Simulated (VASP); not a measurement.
All values below come from LDA (Ceperley-Alder, Perdew-Zunger), VASP's LDA PAW potentials (set 64) (plane waves; VASP).

VASP ran on this input.

INCAR:
```
ALGO = Fast
EDIFF = 1E-5
EDIFFG = -0.03
ENCUT = 500
IBRION = 2
ISIF = 2
ISMEAR = 1
LASPH = .TRUE.
LCHARG = .FALSE.
LREAL = .FALSE.
LWAVE = .FALSE.
NELM = 100
NELMIN = 4
NSW = 20
PREC = Normal
SIGMA = 0.1
SYSTEM = C
```

POSCAR:
```
C
1
    2.4462533648     0.0000000000     0.0000000000
   -1.2231266824     2.1185170730     0.0000000000
    0.0000000000     0.0000000000     6.5562445110
C
4
Direct
  0.0000000000   0.0000000000   0.7500000000
  0.0000000000   0.0000000000   0.2500000000
  0.6666670000   0.3333330000   0.7500000000
  0.3333330000   0.6666670000   0.2500000000
```

**KPOINTS**
```
Automatic mesh
0
Gamma
19 19 6
0 0 0
```

POTCAR, in this order: C (LDA.64 set). Program: vasp_std.

Output of the run:

**OSZICAR**
```
       N       E                     dE             d eps       ncg     rms          rms(c)
DAV:   1     0.412960867094E+02    0.41296E+02   -0.82359E+03  3856   0.120E+03
DAV:   2    -0.397376124681E+02   -0.81034E+02   -0.74478E+02  5340   0.228E+02
DAV:   3    -0.432697424746E+02   -0.35321E+01   -0.35022E+01  4908   0.479E+01
DAV:   4    -0.433136880965E+02   -0.43946E-01   -0.43881E-01  4760   0.628E+00
DAV:   5    -0.433146546046E+02   -0.96651E-03   -0.96605E-03  4836   0.888E-01    0.943E+00
RMM:   6    -0.411036967974E+02    0.22110E+01   -0.20892E+00  3840   0.102E+01    0.539E+00
RMM:   7    -0.404404648485E+02    0.66323E+00   -0.34461E+00  3857   0.136E+01    0.138E+00
RMM:   8    -0.404757725958E+02   -0.35308E-01   -0.37122E-01  3840   0.467E+00    0.863E-01
RMM:   9    -0.404452701584E+02    0.30502E-01   -0.85520E-02  3840   0.237E+00    0.121E-01
RMM:  10    -0.404467984891E+02   -0.15283E-02   -0.15616E-02  3856   0.116E+00    0.950E-02
RMM:  11    -0.404478638618E+02   -0.10654E-02   -0.82930E-03  3840   0.765E-01    0.226E-01
RMM:  12    -0.404472022394E+02    0.66162E-03   -0.36415E-03  3840   0.465E-01    0.923E-02
RMM:  13    -0.404474378283E+02   -0.23559E-03   -0.58368E-04  3840   0.224E-01    0.152E-01
RMM:  14    -0.404473794796E+02    0.58349E-04   -0.44092E-05  3198   0.705E-02    0.142E-01
RMM:  15    -0.404472735228E+02    0.10596E-03   -0.29816E-05  2897   0.445E-02    0.117E-01
RMM:  16    -0.404470437862E+02    0.22974E-03   -0.42132E-04  3915   0.162E-01    0.262E-02
RMM:  17    -0.404470368582E+02    0.69280E-05   -0.76057E-05  3753   0.855E-02
   1 F= -.40447037E+02 E0= -.40447057E+02  d E =-.404470E+02
```

File OUTCAR:
```
------------------------ aborting loop because EDIFF is reached ----------------------------------------
  FORCE on cell =-STRESS in cart. coord.  units (eV):
  Direction    XX          YY          ZZ          XY          YZ          ZX
  --------------------------------------------------------------------------------------
  Total        0.1300168      0.1300168      0.0981629     -0.0000000      0.0000000      0.0000000
  in kB        6.1308634      6.1308606      4.6288088     -0.0000000      0.0000000      0.0000000
  external PRESSURE =       5.6301776 kB  Pullay stress =       0.0000000 kB
  volume of cell :       33.98
      direct lattice vectors                 reciprocal lattice vectors
     2.446253365  0.000000000  0.000000000     0.408788400  0.236014147  0.000000000
    -1.223126682  2.118517073  0.000000000     0.000000000  0.472028294  0.000000000
     0.000000000  0.000000000  6.556244511     0.000000000  0.000000000  0.152526343
 POSITION                                       TOTAL-FORCE (eV/Angst)
 -----------------------------------------------------------------------------------
      0.00000      0.00000      4.91718        -0.000000      0.000000      0.000000
      0.00000      0.00000      1.63906         0.000000      0.000000     -0.000000
      1.22313      0.70617      4.91718         0.000000     -0.000000     -0.000000
     -0.00000      1.41235      1.63906        -0.000000      0.000000      0.000000
 -----------------------------------------------------------------------------------
    total drift:                                0.000000     -0.000000      0.000000
  FREE ENERGIE OF THE ION-ELECTRON SYSTEM (eV)
  ---------------------------------------------------
  free  energy   TOTEN  =       -40.4470368582 eV

  energy  without entropy=      -40.4470969559  energy(sigma->0) =      -40.44705689

 reached required accuracy - stopping structural energy minimisation
```
(Selected blocks of OUTCAR.)

File OUTCAR:
```
 val. band max:        4.7687180497   @ k =   0.3158   0.3158   0.0000

 cond. band min:       5.1019817893   @ k =   0.3158   0.3158   0.0000


 Fermi energy:         4.8338542667

 k-point     1 :       0.0000    0.0000    0.0000
  band No.  band energies     occupation
      1     -14.7367      2.00000
      2     -14.3584      2.00000
      3      -3.9377      2.00000
      4      -1.6475      2.00000
      5       1.9105      2.00000
      6       1.9105      2.00000
      7       1.9332      2.00000
      8       1.9332      2.00000
      9       8.9160      0.00000
     10      13.3326      0.00000
     11      13.3347      0.00000
     12      13.3974      0.00000

 k-point     2 :       0.0526    0.0000    0.0000
  band No.  band energies     occupation
      1     -14.6700      2.00000
      2     -14.2931      2.00000
      3      -3.8555      2.00000
      4      -1.5711      2.00000
      5       1.6431      2.00000
      6       1.6742      2.00000
      7       1.7633      2.00000
      8       1.7920      2.00000
      9       8.9957      0.00000
     10      13.3645      0.00000
     11      13.5477      0.00000
     12      13.6222      0.00000

 k-point     3 :       0.1053    0.0000    0.0000
  band No.  band energies     occupation
      1     -14.4699      2.00000
      2     -14.0976      2.00000
      3      -3.6095      2.00000
      4      -1.3429      2.00000
      5       0.9022      2.00000
      6       0.9527      2.00000
      7       1.3710      2.00000
      8       1.4104      2.00000
      9       9.2357      0.00000
     10      13.3981      0.00000
     11      13.5279      0.00000
     12      14.4708      0.00000

 k-point     4 :       0.1579    0.0000    0.0000
  band No.  band energies     occupation
      1     -14.1375      2.00000
      2     -13.7727      2.00000
      3      -3.2016      2.00000
      4      -0.9662      2.00000
      5      -0.1776      2.00000
      6      -0.1026      2.00000
...
```

The compound is C in the graphite structure. Its cell was relaxed first and is held fixed here (ISIF = 2), but a pressure of 5.6 kB remains, so it isn't quite at equilibrium. The gap between the printed band edges comes from the k-mesh: 19 × 19 points miss K (1/3, 1/3, 0), near which the bands of graphite, a semimetal, meet.
